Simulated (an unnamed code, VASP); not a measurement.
# Cross-check of GaSi2As (GaAs/Si(110) interface) between VASP and the unnamed code

Wanted: the spread between two codes on one cell, functional and k mesh. Of the first pair: The structure shown is the start of the unnamed-code relaxation below; VASP solves that cell, so the two are compared at the walk's first step.

Method: plane waves, with VASP 6.6.1 beside it; PBE, in the unnamed code.

## 1. The structure

The cell holds 32 atoms: 8 Ga, 8 As and 16 Si. Cell: a = 3.997 Å, b = 5.653 Å, c = 31.657 Å, α = 90.0°, β = 90.0°, γ = 90.0°. The structure's axis is c.

## 2. The unnamed code: relaxation, PBE

The unnamed code runs on its default PAW (the set named soft_2) files.

The two programs are compared at the cell with which this relaxation starts, whose forces are those of its first step.

The input, input.yaml:

```yaml
crystal:
  lattice:
    - [3.997274634, 0.0, 0.0]
    - [0.0, 5.653, 0.0]
    - [0.0, 0.0, 31.6573363294]
  atoms:
    - { symbol: Ga, position: [0.0, 0.001737675, 0.0] }
    - { symbol: As, position: [0.5, 0.748262325, 0.0] }
    - { symbol: Ga, position: [0.5, 0.501737675, 0.0647285769] }
    - { symbol: As, position: [0.0, 0.248262325, 0.0647285769] }
    - { symbol: Ga, position: [0.0, 0.001737675, 0.1294571538] }
    - { symbol: As, position: [0.5, 0.748262325, 0.1294571538] }
    - { symbol: Ga, position: [0.5, 0.501737675, 0.1941857307] }
    - { symbol: As, position: [0.0, 0.248262325, 0.1941857307] }
    - { symbol: Ga, position: [0.0, 0.001737675, 0.2589143077] }
    - { symbol: As, position: [0.5, 0.748262325, 0.2589143077] }
    - { symbol: Ga, position: [0.5, 0.501737675, 0.3236428846] }
    - { symbol: As, position: [0.0, 0.248262325, 0.3236428846] }
    - { symbol: Ga, position: [0.0, 0.001737675, 0.3883714615] }
    - { symbol: As, position: [0.5, 0.748262325, 0.3883714615] }
    - { symbol: Ga, position: [0.5, 0.501737675, 0.4531000384] }
    - { symbol: As, position: [0.0, 0.248262325, 0.4531000384] }
    - { symbol: Si, position: [0.0, 0.997622582, 0.5156000384] }
    - { symbol: Si, position: [0.5, 0.752377418, 0.5156000384] }
    - { symbol: Si, position: [0.5, 0.497622582, 0.5758714615] }
    - { symbol: Si, position: [0.0, 0.252377418, 0.5758714615] }
    - { symbol: Si, position: [0.0, 0.997622582, 0.6361428846] }
    - { symbol: Si, position: [0.5, 0.752377418, 0.6361428846] }
    - { symbol: Si, position: [0.5, 0.497622582, 0.6964143077] }
    - { symbol: Si, position: [0.0, 0.252377418, 0.6964143077] }
    - { symbol: Si, position: [0.0, 0.997622582, 0.7566857307] }
    - { symbol: Si, position: [0.5, 0.752377418, 0.7566857307] }
    - { symbol: Si, position: [0.5, 0.497622582, 0.8169571538] }
    - { symbol: Si, position: [0.0, 0.252377418, 0.8169571538] }
    - { symbol: Si, position: [0.0, 0.997622582, 0.8772285769] }
    - { symbol: Si, position: [0.5, 0.752377418, 0.8772285769] }
    - { symbol: Si, position: [0.5, 0.497622582, 0.9375] }
    - { symbol: Si, position: [0.0, 0.252377418, 0.9375] }
hamiltonian:
  xc: pbe
kpoints:
  mp_grid: { grid: [8, 6, 1] }
scf:
  occupations: { method: fermi_dirac, width: 0.01 }
  convergence: { dr2_threshold: 1.0e-09 }
output:
  eigenvalues: true
  write_potential: true
  write_density: true
  volumetric_format: npy
relax:
  cell: { fix: [a, b, alpha, beta, gamma] }
  f_tol: 0.01
  max_steps: 40
checkpoint:
  write: other_net.run
  compress: false
  write_wavefunctions: false
```

The run is started by

```bash
dft run input.yaml --threads 4 --pin off --max-ram 8192MiB --backend cpu --events-out ev --progress --plain --runs-dir out
```

Numbers of over 12 decimals in the logs are rounded to 6 here.

The program printed:

```text
Engine: dft, aarch64-unknown-linux-gnu
Pseudopotentials: kind: paw
Pseudopotential: Ga, paw, valence charge 13, recommended cutoff 420 eV (normal), Ga.paw
Pseudopotential: As, paw, valence charge 15, recommended cutoff 420 eV (normal), As.paw
Pseudopotential: Si, paw, valence charge 4, recommended cutoff 420 eV (normal), Si.paw
Functional definition: PBE
  parameter kappa = 0.804
  parameter beta = 0.066725
  exchange = pbe_x(kappa = kappa, mu = beta*pi^2/3)
  correlation = pbe_c(beta = beta)
Crystal: 32 atoms, lattice volume = 715.348 Å³
Basis set: ecut = 420 eV, 14059 PW (Γ), exchange–correlation on 54×80×432 points (8 copies of the dense FFT grid, shifted against one another)
Bands: 176, of which v1, the nominal top of the filled ones, is band 144 counted from 1 (143 counted from 0)
Symmetry: 4 space group operations
Space group: Pmn21 (ITA 31), of the structure as read, at distance tolerance 8.9e-5 Å
k-points: 20 of 48 (time reversal used)
Non-local potential: Ga, projectors of the file, l = 0: 2, l = 1: 2, l = 2: 3, l = 3: 1
Non-local potential: As, projectors of the file, l = 0: 2, l = 1: 2, l = 2: 3, l = 3: 1
Non-local potential: Si, projectors of the file, l = 0: 2, l = 1: 2, l = 2: 2
PAW form: soft (Blöchl's): semilocal exchange-correlation on the pseudo side does not see the compensation charge
PAW one-centre angular grid: Ga, 590 points (default); XC on 64 Gauss nodes
PAW one-centre angular grid: As, 590 points (default); XC on 64 Gauss nodes
PAW one-centre angular grid: Si, 110 points (default); XC on 64 Gauss nodes
Initial density: superposition of atomic densities (neutral atoms: chi_scale 0, normalization atom), corrected by the library's trained network
Initial wavefunctions: pseudopotential atomic-orbital guess
Functional: x = pbe(κ = 0.804, μ = 0.219515), c = pbe(β = 0.066725)
SCF iter   1: F=—  HF=-79290.962639 eV  |F-HF|=—  |Δ(HF+E_count)|=         —  Δρ=1.69e-3  dr2=3.61e-2  ethr=1.77e-3  ⟨swp⟩=6.0  Hψ=13491  notcnv=0  defer=101
preconditioner: auto → Resta (q_TF=auto, 2.344 Å⁻¹)  ε∞=3.9  [insulator: Δε(μ)=0.488 eV  Ē_g=11.694 eV  σ=0.010 eV  W_gap=1.00  n_scr=164 (ndim 8)  ℏωp=20.0 eV  f_vac=0.012  D(μ)=0.00/eV (n_scr^D=0)  ε∞_Penn≈3.9]
SCF iter   2: F=—  HF=-79290.951302 eV  |F-HF|=—  |Δ(HF+E_count)|=   1.13e-2  Δρ=9.62e-4  dr2=1.11e-2  ethr=1.25e-5  ⟨swp⟩=2.2  Hψ=6280  notcnv=0  defer=516
SCF iter   3: F=—  HF=-79290.950876 eV  |F-HF|=—  |Δ(HF+E_count)|=   4.26e-4  Δρ=4.50e-4  dr2=4.91e-3  ethr=3.84e-6  ⟨swp⟩=2.2  Hψ=5213  notcnv=0  defer=517
SCF iter   4: F=—  HF=-79290.950927 eV  |F-HF|=—  |Δ(HF+E_count)|=   5.15e-5  Δρ=1.76e-4  dr2=3.36e-4  ethr=1.71e-6  ⟨swp⟩=2.0  Hψ=3692  notcnv=0  defer=517
SCF iter   5: F=—  HF=-79290.951011 eV  |F-HF|=—  |Δ(HF+E_count)|=   8.34e-5  Δρ=7.86e-5  dr2=1.27e-4  ethr=1.17e-7  ⟨swp⟩=2.0  Hψ=5083  notcnv=0  defer=517
SCF iter   6: F=—  HF=-79290.951033 eV  |F-HF|=—  |Δ(HF+E_count)|=   2.22e-5  Δρ=3.20e-5  dr2=9.94e-6  ethr=4.41e-8  ⟨swp⟩=2.0  Hψ=5083  notcnv=0  defer=517
SCF iter   7: F=—  HF=-79290.951205 eV  |F-HF|=—  |Δ(HF+E_count)|=   1.72e-4  Δρ=9.82e-6  dr2=1.24e-6  ethr=3.45e-9  ⟨swp⟩=2.0  Hψ=4800  notcnv=0  defer=517
SCF iter   8: F=—  HF=-79290.951206 eV  |F-HF|=—  |Δ(HF+E_count)|=   1.25e-6  Δρ=2.36e-6  dr2=1.00e-7  ethr=4.31e-10  ⟨swp⟩=2.0  Hψ=5083  notcnv=0  defer=517
SCF iter   9: F=—  HF=-79290.951206 eV  |F-HF|=—  |Δ(HF+E_count)|=   7.20e-8  Δρ=1.16e-6  dr2=2.12e-8  ethr=3.47e-11  ⟨swp⟩=2.0  Hψ=5363  notcnv=0  defer=517
SCF iter  10: F=—  HF=-79290.951206 eV  |F-HF|=—  |Δ(HF+E_count)|=  4.07e-10  Δρ=3.36e-7  dr2=1.17e-9  ethr=7.36e-12  ⟨swp⟩=2.0  Hψ=5363  notcnv=0  defer=517
SCF iter  11: F=-79290.951206 eV  HF=-79290.951206 eV  |F-HF|=1.75e-10  |Δ(HF+E_count)|=   2.01e-9  Δρ=1.32e-7  dr2=2.90e-10  ethr=1.00e-12  ⟨swp⟩=13.2  Hψ=22329  notcnv=0
SCF 1 converged in 11 iterations: F = -79290.951206 eV  dr2 = 2.90e-10
  greatest PAW one-centre occupation: 0.999 electrons in one spin orbital (limit 2), on the As atom at site 15 (counted from 0), in its partial waves of l = 2
relax step   1: F+E_penalty+E_count = -79290.95120624 eV  Δ(F+E_penalty+E_count) = +0.000e0 eV  max|allowed force component| = 3.797e-1 eV/Å  Δτ_max = 0.0000 Å  P = -1.150 GPa  Ω = 715.348 Å³  fix = [a, b, alpha, beta, gamma]  reactions: a -1.668, b -1.608 GPa  (11 SCF iters, accepted)
Crystal: 32 atoms, lattice volume = 714.917 Å³
Basis set: ecut = 420 eV, 14051 PW (Γ), exchange–correlation on 54×80×432 points (8 copies of the dense FFT grid, shifted against one another)
Initial density: handed on by an earlier stage of this run
Initial wavefunctions: those handed on with the density
iter 1 solved again at ethr=1.17e-4 eV; its pass at ethr=3.10e-3 eV (dr2=3.37e-1 eV) is discarded
SCF iter   1: F=—  HF=-79291.079709 eV  |F-HF|=—  |Δ(HF+E_count)|=         —  Δρ=9.59e-3  dr2=3.41e-1  ethr=1.17e-4  ⟨swp⟩=5.0  Hψ=14052  notcnv=0  defer=3
[...]
k-point 1: bands = [... 140 lower, 6.4524, 6.5048, 6.5160, 6.6184, 7.4451, 7.7072, 8.0226, 8.2083, ... 28 higher]
  k-point 2: bands = [... 140 lower, 5.9554, 5.9563, 5.9745, 6.0285, 7.6752, 7.8685, 7.9450, 8.0396, ... 28 higher]
  k-point 19: bands = [... 140 lower, 5.6415, 5.6415, 5.7608, 5.7608, 7.7908, 7.7908, 8.6290, 8.6290, ... 28 higher]
--- Relaxed structure (5 steps of the walk, 5 accepted, 1 SCFs on fresh bases) ---
  F+E_penalty+E_count = -79291.04486275 eV   max|allowed force component| = 1.187e-3 eV/Å   (the final SCF, on the basis selected at the relaxed cell)
  cell:  # Å, volume = 715.1582 Å³
    - [3.997274634, 0, 0]
    - [0, 5.653, 0]
    - [0, 0, 31.648939]
  atoms:
    - { symbol: Ga, position: [1.3196538105671963e-18, 0.00298223, -0.002335] }
    - { symbol: As, position: [0.500000, 0.739515, -0.000205542] }
    - { symbol: Ga, position: [0.500000, 0.484923, 0.064413] }
    - { symbol: As, position: [-4.198465434546936e-18, 0.230541, 0.064785] }
    - { symbol: Ga, position: [-3.70075053261163e-18, -0.013561, 0.129679] }
    - { symbol: As, position: [0.500000, 0.732773, 0.129105] }
    - { symbol: Ga, position: [0.500000, 0.486151, 0.193908] }
    - { symbol: As, position: [-3.7867573679355946e-18, 0.232594, 0.194405] }
    - { symbol: Ga, position: [-3.792979280932044e-18, -0.013849, 0.259192] }
    - { symbol: As, position: [0.500000, 0.732594, 0.258695] }
    - { symbol: Ga, position: [0.500000, 0.486439, 0.323421] }
    - { symbol: As, position: [-3.802888742376059e-18, 0.232773, 0.323995] }
    - { symbol: Ga, position: [-4.0990313937424255e-18, -0.015077, 0.388688] }
    - { symbol: As, position: [0.500000, 0.730541, 0.388315] }
    - { symbol: Ga, position: [0.500000, 0.502982, 0.455435] }
    - { symbol: As, position: [-2.1504523736924355e-18, 0.239515, 0.453306] }
    - { symbol: Si, position: [9.67231880710144e-19, 1.004023, 0.516829] }
    - { symbol: Si, position: [0.500000, 0.765409, 0.516328] }
    - { symbol: Si, position: [0.500000, 0.511839, 0.576353] }
    - { symbol: Si, position: [3.902576630277679e-18, 0.268569, 0.575668] }
    - { symbol: Si, position: [3.288724110999385e-18, 1.010983, 0.635820] }
    - { symbol: Si, position: [0.500000, 0.766112, 0.636482] }
    - { symbol: Si, position: [0.500000, 0.511147, 0.696677] }
    - { symbol: Si, position: [3.323226875766587e-18, 0.266000, 0.696153] }
    - { symbol: Si, position: [3.3005909961200987e-18, 1.011147, 0.756423] }
    - { symbol: Si, position: [0.500000, 0.766000, 0.756947] }
    - { symbol: Si, position: [0.500000, 0.510983, 0.817280] }
    - { symbol: Si, position: [3.3840156511464416e-18, 0.266112, 0.816618] }
    - { symbol: Si, position: [3.559619155117522e-18, 1.011839, 0.876747] }
    - { symbol: Si, position: [0.500000, 0.768569, 0.877432] }
    - { symbol: Si, position: [0.500000, 0.504023, 0.936271] }
    - { symbol: Si, position: [3.38891654664172e-18, 0.265409, 0.936772] }
```

The job ended after 13 min (4 threads of Arm Neoverse V1, shared host; peak memory 3.6 GiB).

The column dr2 measures how far the density is from self-consistency, as an energy; F and HF (Harris–Foulkes) agree once it is small.

## 3. VASP: single point, PBE, start cell, pair 1

The same cell, functional, mesh and smearing now go to VASP, with its own data sets.

Lines of VASP's logs that name or quote its potential files are left out.

The input, INCAR:

```
SYSTEM = GaSi2As
PREC = Accurate
ENCUT = 400
EDIFF = 1E-06
NELM = 120
ISMEAR = -1
SIGMA = 0.01
LREAL = Auto
ALGO = Normal
GGA = PE
NBANDS = 128
LORBIT = 11
LWAVE = .FALSE.
LCHARG = .FALSE.
ISIF = 2
LASPH = .TRUE.
GGA_COMPAT = .FALSE.
EFERMI = MIDGAP
KPAR = 4
```

The input, POSCAR:

```
GaSi2As
1.0
    3.9972750000      0.0000000000      0.0000000000
    0.0000000000      5.6530000000      0.0000000000
    0.0000000000      0.0000000000     31.6573360000
Ga As Si
8 8 16
Direct
    0.9999999374      0.0017376614      1.0000000000
    0.4999999374      0.5017376614      0.0647285671
    0.9999999374      0.0017376614      0.1294571501
    0.4999999374      0.5017376614      0.1941857331
    0.9999999374      0.0017376614      0.2589143003
    0.4999999374      0.5017376614      0.3236428833
    0.9999999374      0.0017376614      0.3883714662
    0.4999999374      0.5017376614      0.4531000334
    0.4999999374      0.7482623386      1.0000000000
    0.9999999374      0.2482623386      0.0647285671
    0.4999999374      0.7482623386      0.1294571501
    0.9999999374      0.2482623386      0.1941857331
    0.4999999374      0.7482623386      0.2589143003
    0.9999999374      0.2482623386      0.3236428833
    0.4999999374      0.7482623386      0.3883714662
    0.9999999374      0.2482623386      0.4531000334
    0.9999999374      0.9976225013      0.5156000334
    0.4999999374      0.7523774987      0.5156000334
    0.4999999374      0.4976225013      0.5758714662
    0.9999999374      0.2523774987      0.5758714662
    0.9999999374      0.9976225013      0.6361428832
    0.4999999374      0.7523774987      0.6361428832
    0.4999999374      0.4976225013      0.6964143003
    0.9999999374      0.2523774987      0.6964143003
    0.9999999374      0.9976225013      0.7566857331
    0.4999999374      0.7523774987      0.7566857331
    0.4999999374      0.4976225013      0.8169571502
    0.9999999374      0.2523774987      0.8169571502
    0.9999999374      0.9976225013      0.8772285672
    0.4999999374      0.7523774987      0.8772285672
    0.4999999374      0.4976225013      0.9375000000
    0.9999999374      0.2523774987      0.9375000000
```

The input, KPOINTS:

```
Automatic mesh
0
Gamma
8 6 1
0 0 0
```

The projector-augmented-wave data sets are Ga_d, As and Si (PBE family, release 64).

The run is started by

```bash
mpirun -np 4 vasp_std
```

The program printed:

```text
[banner, memory and clock lines left out]
running    4 mpi-ranks, on    1 nodes
[...]
LDA part: xc-table for (Slater+PW92), standard interpolation
 POSCAR, INCAR and KPOINTS ok, starting setup
[...]
entering main loop
       N       E                     dE             d eps       ncg     rms          rms(c)
DAV:   1     0.170109375280E+04    0.17011E+04   -0.69701E+04  5248   0.157E+03
DAV:   2     0.160189486664E+03   -0.15409E+04   -0.14835E+04  5968   0.422E+02
DAV:   3    -0.125129216168E+03   -0.28532E+03   -0.26292E+03  6208   0.157E+02
DAV:   4    -0.153265700616E+03   -0.28136E+02   -0.27580E+02  6848   0.462E+01
[...]
DAV:  15    -0.152105005419E+03    0.47375E-05   -0.10992E-04  7776   0.108E-01    0.819E-03
DAV:  16    -0.152105011543E+03   -0.61241E-05   -0.54843E-05  5984   0.281E-02    0.447E-03
DAV:  17    -0.152105011921E+03   -0.37744E-06   -0.54917E-06  4192   0.175E-02
   1 F= -.15210501E+03 E0= -.15210501E+03  d E =-.127737E-11
```

OUTCAR, selected parts (step 3):

```text
  Total       -7.5647346     -7.3140941     -0.9536278      0.0000000      0.0000000      0.0000000
  in kB      -16.9428669    -16.3815031     -2.1358566      0.0000000      0.0000000      0.0000000
  external PRESSURE =     -11.8200755 kB  Pullay stress =       0.0000000 kB

 POSITION                                       TOTAL-FORCE (eV/Angst)
 -----------------------------------------------------------------------------------
      3.99727      0.00982      0.00000         0.000000      0.365709     -0.273527
      1.99864      2.83632      2.04913         0.000000     -0.071078      0.011223
      3.99727      0.00982      4.09827         0.000000      0.069090     -0.011922
      1.99864      2.83632      6.14740         0.000000     -0.007303      0.010457
      3.99727      0.00982      8.19654         0.000000     -0.007303     -0.010457
      1.99864      2.83632     10.24567         0.000000      0.069090      0.011922
      3.99727      0.00982     12.29481         0.000000     -0.071078     -0.011223
      1.99864      2.83632     14.34394         0.000000      0.365709      0.273527
      1.99864      4.22993      0.00000         0.000000     -0.381836     -0.000949
      3.99727      1.40343      2.04913         0.000000     -0.179667      0.134572
      1.99864      4.22993      4.09827         0.000000     -0.008632     -0.028932
      3.99727      1.40343      6.14740         0.000000     -0.016390      0.025806
      1.99864      4.22993      8.19654         0.000000     -0.016390     -0.025806
      3.99727      1.40343     10.24567         0.000000     -0.008632      0.028932
[...]
-----------------------------------------------------------------------------------
    total drift:                                0.000657     -0.004140     -0.000014

  FREE ENERGIE OF THE ION-ELECTRON SYSTEM (eV)
  ---------------------------------------------------
  free  energy   TOTEN  =      -152.1050119206 eV

  energy  without entropy=     -152.1050119206  energy(sigma->0) =     -152.10501192

[... 3 further parts left out ...]
[key lines of the parts left out:]
E-fermi :   4.8404
```

The run ends at a pressure of -1.18 GPa, with forces up to 0.46 eV/Å.

## 4. Side by side

Known differences besides the potentials themselves: the data sets hold 288 valence electrons in the unnamed code (on its default PAW (the set named soft_2) files) and 208 in VASP; the cutoff is 420 eV in the unnamed code and 400 eV in VASP (PREC = Accurate, projectors in real space). Total energies have different zeros and are not compared.

Forces on 9 of the 32 atoms, those with the largest forces and the largest differences (eV/Å; atoms numbered as in POSCAR):

| atom | unnamed code x, y, z | VASP x, y, z |
| --- | --- | --- |
| Ga1 | 0.000, 0.356, -0.260 | 0.000, 0.366, -0.274 |
| Ga8 | 0.000, 0.356, 0.260 | 0.000, 0.366, 0.274 |
| As9 | 0.000, -0.380, 0.001 | 0.000, -0.382, -0.001 |
| As10 | 0.000, -0.178, 0.131 | 0.000, -0.180, 0.135 |
| As16 | 0.000, -0.380, -0.001 | 0.000, -0.382, 0.001 |
| Si17 | 0.000, -0.158, 0.129 | 0.000, -0.170, 0.146 |
| Si18 | 0.000, 0.252, -0.108 | 0.000, 0.253, -0.107 |
| Si31 | 0.000, -0.158, -0.129 | 0.000, -0.170, -0.146 |
| Si32 | 0.000, 0.252, 0.108 | 0.000, 0.253, 0.107 |

The forces differ by 4.1 meV/Å r.m.s., which is 3.7 % of the r.m.s. force of 0.112 eV/Å (both taken over all components).

## 5. The unnamed code: relaxation, PBE

This run makes the geometry at which the two programs are then compared.

The structure compared here is the end of the unnamed-code relaxation.

This is the run of step 2 again, met here at its other cell.

(Part 1 of 2 ends here.)

[Lines on the potential files, build, host, timing and source positions are cut from VASP's logs without a mark.]

[Logs are printed without paths, hosts, clocks, repeated set-up lines and the standing remarks that a program may print on its own settings, such as how far it seeks lower states.]

[Hosts, paths, dates, database ids (printed as entryN), source tags and the programs' standing remarks are cut or masked in the printed files.]

[VASP runs that did not converge can be left out without a line of their own.]
